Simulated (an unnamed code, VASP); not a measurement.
# Cross-check of Si (generalised stacking fault on (111) of Si (shuffle set)) between VASP and the unnamed code

Wanted: the spread between two codes on one cell, functional and k mesh. The cell is taken from a series of runs on this material, whose earlier steps may have relaxed, scaled, displaced or heated it; both programs get it as it stands.

Method: plane waves, with VASP 6.6.1 beside it; PBE, in the unnamed code.

### Step 1. Set-up

The cell holds 16 atoms: 16 Si. Its edges and angles: a = 3.867 Å, b = 3.867 Å, c = 25.451 Å, α = 91.1°, β = 96.5°, γ = 60.0°. It derives from Si. 64 atoms of Si, stacked on (1 1 1); one fault a cell: the periodic image above is shifted rigidly by 2.900 A along the in-plane vector of length 3.867 A (<110> type); atoms relaxed along the normal alone with the MACE-MP-0b2 potential. Lattice constants are starting values near those of PBE. Folded to one surface cell (a quarter of the atoms). The structure's axis is c.

### Step 2. The unnamed code: single point, PBE, pair 1

The unnamed code runs on its default PAW (the set named soft_2) files.

A single point takes one fixed geometry, so differences don't come from the geometry; what else differs is listed under the comparison.

Input file input.yaml:

```yaml
crystal:
  lattice:
    - [3.86716, 0.0, 0.0]
    - [1.93358, 3.34906, 0.0]
    - [-2.90038, 1.11635, 25.26023]
  atoms:
    - { symbol: Si, position: [0.2652, 0.90357, 0.28931] }
    - { symbol: Si, position: [0.96162, 0.55941, 0.32176] }
    - { symbol: Si, position: [0.04791, 0.52805, 0.41589] }
    - { symbol: Si, position: [0.74331, 0.18426, 0.44724] }
    - { symbol: Si, position: [0.82944, 0.15294, 0.54121] }
    - { symbol: Si, position: [0.52484, 0.80914, 0.57255] }
    - { symbol: Si, position: [0.61096, 0.77784, 0.6665] }
    - { symbol: Si, position: [0.30636, 0.43405, 0.69784] }
    - { symbol: Si, position: [0.39247, 0.40275, 0.79179] }
    - { symbol: Si, position: [0.08787, 0.05896, 0.82313] }
    - { symbol: Si, position: [0.17399, 0.02766, 0.91708] }
    - { symbol: Si, position: [0.86939, 0.68386, 0.94842] }
    - { symbol: Si, position: [0.95552, 0.65254, 0.04239] }
    - { symbol: Si, position: [0.65092, 0.30875, 0.07374] }
    - { symbol: Si, position: [0.73721, 0.27739, 0.16787] }
    - { symbol: Si, position: [0.43363, 0.93323, 0.20032] }
kpoints:
  mp_grid: { grid: [8, 8, 1] }
hamiltonian:
  xc: pbe
scf:
  occupations: { method: fermi_dirac, width: 0.025 }
output:
  forces: true
```

On the command line:

```console
dft run input.yaml --threads 4 --pin off --max-ram 8192MiB --backend cpu --events-out ev --progress --plain --runs-dir out
```

Numbers of over 12 decimals in the logs are rounded to 6 here.

The program printed:

```text
Engine: dft, x86_64-unknown-linux-gnu
Pseudopotentials: kind: paw
Pseudopotential: Si, paw, valence charge 4, recommended cutoff 420 eV (normal), Si.paw
Functional definition: PBE
  parameter kappa = 0.804
  parameter beta = 0.066725
  exchange = pbe_x(kappa = kappa, mu = beta*pi^2/3)
  correlation = pbe_c(beta = beta)
Crystal: 16 atoms, lattice volume = 327.154 Å³
Basis set: ecut = 420 eV, 6447 PW (Γ), exchange–correlation on 54×54×360 points (8 copies of the dense FFT grid, shifted against one another)
Bands: 48, of which v1, the nominal top of the filled ones, is band 32 counted from 1 (31 counted from 0)
Symmetry: 2 space group operations
Space group: P-1 (ITA 2), of the structure as read, at distance tolerance 6.9e-5 Å
k-points: 34 of 64
Non-local potential: Si, projectors of the file, l = 0: 2, l = 1: 2, l = 2: 2
PAW form: soft (Blöchl's): semilocal exchange-correlation on the pseudo side does not see the compensation charge
PAW one-centre angular grid: Si, 110 points (default); XC on 64 Gauss nodes
Initial density: superposition of atomic densities (neutral atoms: chi_scale 0, normalization atom), corrected by the library's trained network
Initial wavefunctions: pseudopotential atomic-orbital guess
Functional: x = pbe(κ = 0.804, μ = 0.219515), c = pbe(β = 0.066725)
SCF iter   1: F=—  HF=-10172.464465 eV  |F-HF|=—  |Δ(HF+E_count)|=         —  Δρ=1.48e-3  dr2=7.65e-3  ethr=1.77e-3  ⟨swp⟩=7.4  Hψ=8448  notcnv=0  defer=51
preconditioner: auto → Resta (q_TF=auto, 2.079 Å⁻¹)  ε∞=5.5  [insulator: Δε(μ)=0.064 eV  Ē_g=7.774 eV  σ=0.025 eV  W_gap=0.56  n_scr=60 (ndim 8)  ℏωp=16.4 eV  f_vac=0.000  D(μ)=0.52/eV (n_scr^D=4)  ε∞_Penn≈5.5]
SCF iter   2: F=—  HF=-10172.466073 eV  |F-HF|=—  |Δ(HF+E_count)|=   1.61e-3  Δρ=8.03e-4  dr2=2.12e-3  ethr=1.20e-5  ⟨swp⟩=2.4  Hψ=3029  notcnv=0  defer=227
SCF iter   3: F=—  HF=-10172.466454 eV  |F-HF|=—  |Δ(HF+E_count)|=   3.81e-4  Δρ=1.29e-4  dr2=5.96e-5  ethr=3.31e-6  ⟨swp⟩=2.4  Hψ=2345  notcnv=0  defer=73
automatic band count: iteration 3 solves 43 bands in place of 48: the levels show a gap, and the empty bands left out lie too high to hold charge; the band table lists the bands solved (type scf.n_extra_bands for more)
SCF iter   4: F=—  HF=-10172.466505 eV  |F-HF|=—  |Δ(HF+E_count)|=   5.14e-5  Δρ=3.56e-5  dr2=5.84e-6  ethr=9.31e-8  ⟨swp⟩=4.6  Hψ=3857  notcnv=0  defer=279
automatic band count: iteration 4 solves 48 bands in place of 43: the levels no longer show a gap clear of their residuals, so the SCF keeps every band
SCF iter   5: F=—  HF=-10172.466509 eV  |F-HF|=—  |Δ(HF+E_count)|=   3.50e-6  Δρ=6.46e-6  dr2=2.27e-7  ethr=9.12e-9  ⟨swp⟩=2.4  Hψ=3014  notcnv=0  defer=284
SCF iter   6: F=-10172.466509 eV  HF=-10172.466509 eV  |F-HF|=8.95e-9  |Δ(HF+E_count)|=   2.51e-7  Δρ=1.70e-6  dr2=7.94e-9  ethr=1.56e-10  ⟨swp⟩=4.4  Hψ=5127  notcnv=0
SCF 1 converged in 6 iterations: F = -10172.466509 eV  dr2 = 7.94e-9
  greatest PAW one-centre occupation: 0.636 electrons in one spin orbital (limit 2), on the Si atom at site 14 (counted from 0), in its partial waves of l = 0
SCF converged after 6 iterations
Free energy (F): -10172.466509 eV
Harris-Foulkes:  -10172.466509 eV  (|F-HF|=8.95e-9)
Internal energy: -10172.465319 eV  (E = F + TS)
E sigma→0 (E₀):  -10172.465914 eV
Entropy (-TS):   -0.001190 eV (-0.074 meV/atom)
Fermi energy:    6.259161 eV
--- Per-component energies (eV) ---
  E_band       = 65.703763
  E_kinetic    = 639.883965
  E_local      = -443.752834  (includes V_loc(G=0)·N_el)
  E_nonlocal   = 413.405031
  E_hartree    = 119.885168
  E_xc         = -880.415040
  E_vxc        = -744.494152  (∫ρ·V_xc dr)
  E_paw        = -8203.918399  (= ΣΔE_a)
  E_vpaw       = -39.108834  (= ΣTr[D̂ρ^β])
  E_aug_tail   = 0.000102  (compensation charges beyond the density's cutoff)
  E_ewald      = -1817.553312
  E_smearing   = -0.001190  (= −TS)
  E_closure    = -0.000000  (closes the sum)
  Σ components = -10172.466509   (vs F -10172.466509, Δ=0.00e0)
--- Forces (eV/Å), atoms counted from 1 ---
  atom   1  Si     0.93542840     0.07540864    -0.00266265
  atom   2  Si    -0.18618977    -0.09304524     0.03830409
  atom   3  Si     0.20416249    -0.03056629    -0.01400417
  atom   4  Si    -0.03766736     0.00037976     0.01245610
  atom   5  Si     0.04020524    -0.00376284    -0.01370133
  atom   6  Si    -0.00872996     0.00036161     0.01360844
  atom   7  Si     0.00842672    -0.00080349    -0.01407196
  atom   8  Si    -0.00315144     0.00025188     0.01459441
  atom   9  Si     0.00315144    -0.00025188    -0.01459441
  atom  10  Si    -0.00842672     0.00080349     0.01407196
  atom  11  Si     0.00872996    -0.00036161    -0.01360844
  atom  12  Si    -0.04020524     0.00376284     0.01370133
  atom  13  Si     0.03766736    -0.00037976    -0.01245610
  atom  14  Si    -0.20416249     0.03056629     0.01400417
  atom  15  Si     0.18618977     0.09304524    -0.03830409
  atom  16  Si    -0.93542840    -0.07540864     0.00266265
  max |Σ_I F_I| component: 6.07e-18 eV/Å
```

Run time: 5.3 s. Hardware: 4 threads of Intel Xeon Platinum 8488C (Sapphire Rapids), shared host; peak memory 1 GiB.

The column dr2 measures how far the density is from self-consistency, as an energy; F and HF (Harris–Foulkes) agree once it is small.

### Step 3. VASP: single point, PBE, pair 1

The same cell, functional, mesh and smearing now go to VASP, with its own data sets.

Lines of VASP's logs that name or quote its potential files are left out.

Input file INCAR:

```
SYSTEM = Si
PREC = Accurate
ENCUT = 400
EDIFF = 1E-06
NELM = 120
ISMEAR = -1
SIGMA = 0.025
LREAL = .FALSE.
ALGO = Normal
GGA = PE
NBANDS = 48
LORBIT = 11
LWAVE = .FALSE.
LCHARG = .FALSE.
ISIF = 2
LASPH = .TRUE.
GGA_COMPAT = .FALSE.
KPAR = 4
```

Input file POSCAR:

```
Si
1.0
    3.8671600000      0.0000000000      0.0000000000
    1.9335800000      3.3490600000      0.0000000000
   -2.9003800000      1.1163500000     25.2602300000
Si
16
Direct
    0.2652000000      0.9035700000      0.2893100000
    0.9616200000      0.5594100000      0.3217600000
    0.0479100000      0.5280500000      0.4158900000
    0.7433100000      0.1842600000      0.4472400000
    0.8294400000      0.1529400000      0.5412100000
    0.5248400000      0.8091400000      0.5725500000
    0.6109600000      0.7778400000      0.6665000000
    0.3063600000      0.4340500000      0.6978400000
    0.3924700000      0.4027500000      0.7917900000
    0.0878700000      0.0589600000      0.8231300000
    0.1739900000      0.0276600000      0.9170800000
    0.8693900000      0.6838600000      0.9484200000
    0.9555200000      0.6525400000      0.0423900000
    0.6509200000      0.3087500000      0.0737400000
    0.7372100000      0.2773900000      0.1678700000
    0.4336300000      0.9332300000      0.2003200000
```

Input file KPOINTS:

```
Automatic mesh
0
Gamma
8 8 1
0 0 0
```

The projector-augmented-wave data sets are Si (PBE family, release 64).

On the command line:

```console
mpirun -np 4 vasp_std
```

The program printed:

```text
[banner, memory and clock lines left out]
running    4 mpi-ranks, on    1 nodes
 distrk:  each k-point on    1 cores,    4 groups
 distr:  one band on    1 cores,    1 groups

 POSCAR found type information on POSCAR Si
 POSCAR found :  1 types and      16 ions
 LDA part: xc-table for (Slater+PW92), standard interpolation
 POSCAR, INCAR and KPOINTS ok, starting setup
 FFT: planning ... GRIDC
 FFT: planning ... GRID_SOFT
 FFT: planning ... GRID
 WAVECAR not read
 entering main loop
       N       E                     dE             d eps       ncg     rms          rms(c)
DAV:   1     0.121367676462E+03    0.12137E+03   -0.20578E+04  3264   0.890E+02
DAV:   2    -0.765660457411E+02   -0.19793E+03   -0.18574E+03  4080   0.149E+02
DAV:   3    -0.874187815683E+02   -0.10853E+02   -0.10699E+02  4216   0.320E+01
DAV:   4    -0.876310639692E+02   -0.21228E+00   -0.21154E+00  4104   0.556E+00
DAV:   5    -0.876363443617E+02   -0.52804E-02   -0.52767E-02  4096   0.809E-01    0.133E+01
DAV:   6    -0.867082225257E+02    0.92812E+00   -0.47446E-01  3936   0.204E+00    0.810E+00
DAV:   7    -0.862924194472E+02    0.41580E+00   -0.10615E+00  3752   0.304E+00    0.562E-01
DAV:   8    -0.862953311675E+02   -0.29117E-02   -0.58700E-02  4024   0.828E-01    0.343E-01
DAV:   9    -0.862973089732E+02   -0.19778E-02   -0.43291E-03  4040   0.228E-01    0.184E-01
DAV:  10    -0.862986768572E+02   -0.13679E-02   -0.13930E-03  3792   0.126E-01    0.794E-02
DAV:  11    -0.862990333435E+02   -0.35649E-03   -0.42014E-04  4024   0.787E-02    0.261E-02
DAV:  12    -0.862990467017E+02   -0.13358E-04   -0.22210E-05  4184   0.214E-02    0.944E-03
DAV:  13    -0.862990513525E+02   -0.46508E-05   -0.88374E-06  4064   0.114E-02    0.355E-03
DAV:  14    -0.862990512117E+02    0.14080E-06   -0.10930E-06  2640   0.432E-03
   1 F= -.86299051E+02 E0= -.86298460E+02  d E =-.118293E-02
```

OUTCAR, selected parts (step 3):

```text
ion  position               nearest neighbor table
   1  0.265  0.904  0.289-   2 2.38   2 2.38   2 2.38  16 2.45
   2  0.962  0.559  0.322-   3 2.38   1 2.38   1 2.38   1 2.38
   3  0.048  0.528  0.416-   4 2.37   4 2.37   4 2.37   2 2.38
   4  0.743  0.184  0.447-   3 2.37   3 2.37   3 2.37   5 2.37
   5  0.829  0.153  0.541-   6 2.37   6 2.37   6 2.37   4 2.37
   6  0.525  0.809  0.573-   5 2.37   5 2.37   5 2.37   7 2.37
   7  0.611  0.778  0.666-   8 2.37   8 2.37   8 2.37   6 2.37
   8  0.306  0.434  0.698-   7 2.37   7 2.37   7 2.37   9 2.37
   9  0.392  0.403  0.792-  10 2.37  10 2.37  10 2.37   8 2.37
  10  0.088  0.059  0.823-   9 2.37   9 2.37   9 2.37  11 2.37
  11  0.174  0.028  0.917-  12 2.37  12 2.37  12 2.37  10 2.37
  12  0.869  0.684  0.948-  11 2.37  11 2.37  11 2.37  13 2.37
  13  0.956  0.653  0.042-  14 2.37  14 2.37  14 2.37  12 2.37
  14  0.651  0.309  0.074-  13 2.37  13 2.37  13 2.37  15 2.38
  15  0.737  0.277  0.168-  14 2.38  16 2.38  16 2.38  16 2.38
  16  0.434  0.933  0.200-  15 2.38  15 2.38  15 2.38   1 2.45

  LATTYP: Found a triclinic cell.
 ALAT       =     3.8671600000
 B/A-ratio  =     1.0000002686
 C/A-ratio  =     7.2327502250
 COS(alpha) =     0.0172824463
 COS(beta)  =     0.3802153400
 COS(gamma) =     0.4999998657

 Subroutine GETGRP returns: Found  2 space group operations
 (whereof  1 operations were pure point group operations)

The static configuration has the point symmetry C_1 .
 The point group associated with its full space group is S_2 .

 Found     34 irreducible k-points:

   k-points           NKPTS =     34   k-points in BZ     NKDIM =     34   number of bands    NBANDS=     48

   dimension x,y,z NGX =    28 NGY =   28 NGZ =  168
   dimension x,y,z NGXF=    56 NGYF=   56 NGZF=  336

   ENCUT  =  400.0 eV  29.40 Ry    5.42 a.u.   6.31  6.31 41.50*2*pi/ulx,y,z

   NELECT =      64.0000    total number of electrons

 k-points in reciprocal lattice and weights: Automatic mesh
   0.00000000  0.00000000  0.00000000       0.016
   0.12500000  0.00000000  0.00000000       0.031
   0.25000000  0.00000000  0.00000000       0.031
   0.37500000  0.00000000  0.00000000       0.031
   0.50000000  0.00000000  0.00000000       0.016
   0.00000000  0.12500000  0.00000000       0.031
   0.12500000  0.12500000  0.00000000       0.031
   0.25000000  0.12500000  0.00000000       0.031
   0.37500000  0.12500000  0.00000000       0.031
[...]
0.37500000  0.50000000  0.00000000       0.031
   0.50000000  0.50000000  0.00000000       0.016

 average (electrostatic) potential at core
       1 -83.6035       2 -83.5688       3 -83.4617       4 -83.4766       5 -83.4735
       6 -83.4732       7 -83.4747       8 -83.4748       9 -83.4748      10 -83.4747
      11 -83.4732      12 -83.4735      13 -83.4766      14 -83.4617      15 -83.5688
      16 -83.6035

 E-fermi :   5.8652

 k-point     1 :       0.0000    0.0000    0.0000
  band No.  band energies     occupation
    ...
     28       5.3539      2.00000
     29       5.4031      2.00000
     30       5.5432      1.99999
     31       5.6021      1.99995
     32       5.8451      1.38158
     33       7.1222      0.00000
     34       7.2224      0.00000
     35       7.2610      0.00000
     36       7.5055      0.00000
     37       7.5918      0.00000
    ...

 k-point     2 :       0.1250    0.0000    0.0000
  band No.  band energies     occupation
    ...
     28       4.8899      2.00000
     29       5.0213      2.00000
     30       5.1761      2.00000
     31       5.3669      2.00000
     32       5.4987      2.00000
     33       7.6333      0.00000
     34       7.7817      0.00000
     35       7.8335      0.00000
     36       7.8623      0.00000
     37       7.9143      0.00000
    ...

 k-point     3 :       0.2500    0.0000    0.0000
  band No.  band energies     occupation
    ...
     28       4.2838      2.00000
     29       4.5459      2.00000
     30       4.6479      2.00000
     31       4.8220      2.00000
     32       4.9837      2.00000
     33       6.8844      0.00000
     34       7.1193      0.00000
     35       7.2216      0.00000
     36       7.3096      0.00000
     37       7.4285      0.00000
    ...

  Total       -1.5972417     -0.2737959     -1.0390070     -0.0868536     -0.5205234      3.4335570
  in kB       -7.8221987     -1.3408655     -5.0883466     -0.4253494     -2.5491682     16.8152168
  external PRESSURE =      -4.7504703 kB  Pullay stress =       0.0000000 kB

  energy-cutoff  :      400.00
  volume of cell :      327.15
      direct lattice vectors                 reciprocal lattice vectors
     3.867160000  0.000000000  0.000000000     0.258587697 -0.149295623  0.036289011
     1.933580000  3.349060000  0.000000000     0.000000000  0.298591246 -0.013195934
    -2.900380000  1.116350000 25.260230000     0.000000000  0.000000000  0.039587921

 POSITION                                       TOTAL-FORCE (eV/Angst)
 -----------------------------------------------------------------------------------
      1.93359      3.34908      7.30804         0.937932      0.076146      0.001154
      3.86718      2.23269      8.12773        -0.185646     -0.093435      0.036724
      0.00006      2.23275     10.50548         0.204500     -0.030558     -0.013675
      1.93361      1.11637     11.29739        -0.037502      0.000326      0.012277
      1.93358      1.11639     13.67109         0.040224     -0.003743     -0.013652
      1.93356      3.34902     14.46274        -0.008728      0.000334      0.013448
      1.93359      3.34908     16.83594         0.008437     -0.000781     -0.013968
      0.00001      2.23269     17.62760        -0.003160      0.000215      0.014500
      0.00000      2.23275     20.00080         0.003160     -0.000215     -0.014500
     -1.93358      1.11636     20.79245        -0.008437      0.000781      0.013968
     -1.93355      1.11642     23.16565         0.008728     -0.000334     -0.013448
      1.93359      3.34906     23.95731        -0.040224      0.003743      0.013652
      4.83394      2.23272      1.07078         0.037502     -0.000326     -0.012277
      2.90033      1.11634      1.86269        -0.204500      0.030558      0.013675
      2.90038      1.11640      4.24043         0.185646      0.093435     -0.036724
      2.90039      3.34907      5.06013        -0.937932     -0.076146     -0.001154
 -----------------------------------------------------------------------------------
    total drift:                                0.000001      0.000000     -0.000010

  FREE ENERGIE OF THE ION-ELECTRON SYSTEM (eV)
  ---------------------------------------------------
  free  energy   TOTEN  =       -86.2990512117 eV

  energy  without entropy=      -86.2978682813  energy(sigma->0) =      -86.29845975

 total charge
# of ion       s       p       d       tot
------------------------------------------
    1        0.754   0.902   0.000   1.656
    2        0.757   0.906   0.000   1.663
    3        0.752   0.925   0.000   1.678
    4        0.751   0.925   0.000   1.676
    5        0.751   0.926   0.000   1.677
    6        0.751   0.926   0.000   1.677
    7        0.751   0.926   0.000   1.677
    8        0.751   0.926   0.000   1.677
    9        0.751   0.926   0.000   1.677
   10        0.751   0.926   0.000   1.677
   11        0.751   0.926   0.000   1.677
   12        0.751   0.926   0.000   1.677
   13        0.751   0.925   0.000   1.676
   14        0.752   0.925   0.000   1.678
   15        0.757   0.906   0.000   1.663
   16        0.754   0.902   0.000   1.656
--------------------------------------------------
tot         12.037  14.727   0.000  26.764

[... 3 further parts left out ...]
```

The run ends at a pressure of -0.48 GPa, with forces up to 0.94 eV/Å.

### Step 4. Differences

Known differences besides the potentials themselves: the cutoff is 420 eV in the unnamed code and 400 eV in VASP. Total energies have different zeros and are not compared.

Compared:

```
              quantity  unnamed  VASP  difference
gap on the k mesh (eV)   0.050  0.051       0.000
```

Forces on 7 of the 16 atoms, those with the largest forces and the largest differences (eV/Å; atoms numbered as in POSCAR):

```
atom        unnamed x, y, z            VASP x, y, z
 Si1   0.935, 0.075, -0.003     0.938, 0.076, 0.001
 Si2  -0.186, -0.093, 0.038   -0.186, -0.093, 0.037
 Si3  0.204, -0.031, -0.014   0.204, -0.031, -0.014
Si12   -0.040, 0.004, 0.014    -0.040, 0.004, 0.014
Si14   -0.204, 0.031, 0.014    -0.204, 0.031, 0.014
Si15   0.186, 0.093, -0.038    0.186, 0.093, -0.037
Si16  -0.935, -0.075, 0.003  -0.938, -0.076, -0.001
```

The forces differ by 1.0 meV/Å r.m.s., which is 0.5 % of the r.m.s. force of 0.202 eV/Å (both taken over all components). A gap on the mesh is an upper bound, since the band edges may lie between its points.

(Part 1 of 2 ends here.)

[Lines on the potential files, build, host, timing and source positions are cut from VASP's logs without a mark.]

[Logs are printed without paths, hosts, clocks, repeated set-up lines and the standing remarks that a program may print on its own settings, such as how far it seeks lower states.]

[Hosts, paths, dates, database ids (printed as entryN), source tags and the programs' standing remarks are cut or masked in the printed files.]

[VASP runs that did not converge can be left out without a line of their own.]
